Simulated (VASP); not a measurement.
These are PBE GGA, VASP's PBE PAW potentials (set 64) (plane waves; VASP) values and carry that method's errors.

Input for VASP

**INCAR**
```
SYSTEM = Yb
PREC = Accurate
ENCUT = 400
EDIFF = 1E-6
NELM = 100
ALGO = Normal
LREAL = .FALSE.
LASPH = .TRUE.
ISMEAR = 0
SIGMA = 0.3
GGA = PE
LMAXMIX = 6
LWAVE = .FALSE.
LCHARG = .FALSE.
ISIF = 2
```

### KPOINTS
```
Automatic mesh
0
Gamma
  10 10 10
0 0 0
```

**POSCAR**
```
Yb
1.0
  0.0000000000   2.7400000000   2.7400000000
  2.7400000000   0.0000000000   2.7400000000
  2.7400000000   2.7400000000   0.0000000000
Yb
1
direct
  0.0000000000   0.0000000000   0.0000000000
```

POTCAR, in this order: Yb_2 (PBE.64 set). Program: vasp_std.

Output of the run:

**OSZICAR**
```
       N       E                     dE             d eps       ncg     rms          rms(c)
DAV:   1     0.188522158074E+01    0.18852E+01   -0.38924E+03   808   0.710E+02
DAV:   2    -0.145152359270E+01   -0.33367E+01   -0.33005E+01   944   0.439E+01
DAV:   3    -0.147218323977E+01   -0.20660E-01   -0.20561E-01  1096   0.387E+00
DAV:   4    -0.147225491963E+01   -0.71680E-04   -0.71670E-04  1024   0.162E-01
DAV:   5    -0.147225499899E+01   -0.79364E-07   -0.79280E-07  1032   0.477E-03    0.778E+00
DAV:   6    -0.148081355125E+01   -0.85586E-02   -0.12106E-03   912   0.326E-01    0.466E+00
DAV:   7    -0.148576775816E+01   -0.49542E-02   -0.26313E-03   952   0.506E-01    0.523E-02
DAV:   8    -0.148578400558E+01   -0.16247E-04   -0.60220E-05   848   0.757E-02    0.149E-02
DAV:   9    -0.148578737063E+01   -0.33650E-05   -0.70241E-06  1056   0.265E-02    0.353E-03
DAV:  10    -0.148578633805E+01    0.10326E-05   -0.25437E-06   776   0.127E-02    0.300E-03
DAV:  11    -0.148578639946E+01   -0.61414E-07   -0.87385E-08   440   0.268E-03
   1 F= -.14857864E+01 E0= -.14657188E+01  d E =-.401352E-01
```

OUTCAR:
```
------------------------ aborting loop because EDIFF is reached ----------------------------------------
  FORCE on cell =-STRESS in cart. coord.  units (eV):
  Direction    XX          YY          ZZ          XY          YZ          ZX
  --------------------------------------------------------------------------------------
  Total       -0.0715813     -0.0715813     -0.0715813      0.0000000     -0.0000000      0.0000000
  in kB       -2.7875864     -2.7875864     -2.7875864      0.0000000     -0.0000000      0.0000000
  external PRESSURE =      -2.7875864 kB  Pullay stress =       0.0000000 kB
  volume of cell :       41.14
      direct lattice vectors                 reciprocal lattice vectors
     0.000000000  2.740000000  2.740000000    -0.182481752  0.182481752  0.182481752
     2.740000000  0.000000000  2.740000000     0.182481752 -0.182481752  0.182481752
     2.740000000  2.740000000  0.000000000     0.182481752  0.182481752 -0.182481752
 POSITION                                       TOTAL-FORCE (eV/Angst)
 -----------------------------------------------------------------------------------
      0.00000      0.00000      0.00000         0.000000      0.000000      0.000000
 -----------------------------------------------------------------------------------
    total drift:                               -0.000000     -0.000000     -0.000000
  FREE ENERGIE OF THE ION-ELECTRON SYSTEM (eV)
  ---------------------------------------------------
  free  energy   TOTEN  =        -1.4857863995 eV

  energy  without entropy=       -1.4456511978  energy(sigma->0) =       -1.46571880
```
(Selected blocks of OUTCAR.)

The 4f electrons are frozen in the core of the potential as a filled shell (divalent Yb, without a 4f moment), so the 4f levels are missing from the bands.

The crystal is elemental Yb, a metal here, in the fcc structure. The cell was not relaxed at this level. The run is one of a series of settings (ISMEAR = 0, SIGMA = 0.3 against the base run), some of them coarse on purpose.
